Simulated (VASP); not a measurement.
Here is a VASP 6.6.1 calculation.

The input INCAR:

```
PREC = Accurate ; ENCUT = 520
EDIFF = 1E-6 ; ISMEAR = -1
SIGMA = 0.05 ; LREAL = F
LASPH = T ; NELM = 60
ALGO = Fast ; ISIF = 2
LWAVE = F ; LCHARG = F
GGA = RE ; NBANDS = 30
```

The input KPOINTS:

```
Automatic mesh
0
Gamma
  4 3 2
```

POSCAR

```
Sb5P3
1.0
    0.0000000000      3.4326180000      0.0000000000
    0.0000000000      0.0000000000      5.7802740000
    8.4544530000      1.7163090000     -2.8901370000
Sb P
5 3
Direct
    0.1028613780      0.9742936446      0.7925275591
    0.9028884132      0.1839766116      0.2059366821
    0.4993131550      0.5302837439      0.0044407367
    0.7704887244      0.9424034470      0.4494828938
    0.2297656264      0.4897556760      0.5486252038
    0.6741996458      0.7706308469      0.6434693055
    0.3192891485      0.1168925020      0.3502628733
   -0.0143917825      0.2839964308      0.0022854228
```

Potentials or basis: VASP PAW PBE potentials, release 64 (Sb, P).

The run is started by

```console
$ cat potpaw_PBE.64/Sb/POTCAR potpaw_PBE.64/P/POTCAR > POTCAR
$ mpirun -np 1 vasp_std > vasp.out
```

Problem. Estimate the largest force.

Solution. 7.923 eV/Å.

Problem. What does it give for the band gap on the k mesh?

Solution. None (metal or under the smearing width).

Problem. What does it give for the pressure?

Solution. 58.6 GPa.

Stress tensor (GPa, compression positive):
```
60.12  0.01 -2.83
 0.01 62.31 -2.21
-2.83 -2.21 53.43
```

Caveat: the k mesh is coarse (spacing up to 0.47 Å⁻¹), so the values aren't converged; the pressure on the cell as given is tens of GPa; the PAW data sets were made with another functional, which shifts forces and pressure a little. Spin-orbit coupling is left out, which matters for the levels of Sb.

Cost: the revPBE single point behind this (8 atoms in its input) took 54 s of wall time on one MPI rank of Intel Xeon 6975P-C (Granite Rapids). The host was shared with other jobs, which can slow a run.
